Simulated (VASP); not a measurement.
Here is the system:

```
AuCs
1.0
    4.28009     0.00000     0.00000
    0.00000     4.28009     0.00000
    0.00000     0.00000     4.28009
Cs Au
1 1
Direct
  0.00000   0.00000   0.00000
  0.50000   0.50000   0.50000
```

Method: r2SCAN meta-GGA, VASP's PBE PAW potentials (set 64) (plane waves; VASP). Run with 400 eV cut-off, 7×7×7 Γ-centred mesh, tetrahedra with Blöchl corrections, potentials Cs_sv Au. The same run also computes the bands along six high-symmetry lines, 10 k-points each, and its time includes them.

Task: The job: CsAu (space group Pm-3m), 2 atoms, r2SCAN, static run, 400 eV, 7×7×7 Γ-centred mesh. Roughly how much core time does it take on a busy server core?

Result: About 2 core-minutes (one run on a shared machine, a rough figure). It had 20 irreducible k-points on the mesh besides those of the band path, 14 bands, up to 1439 plane waves and 18 electronic steps.

The structure comes from a computed database's CsAu entry (Pm-3m); how it stands against other phases isn't given here. It was relaxed first.
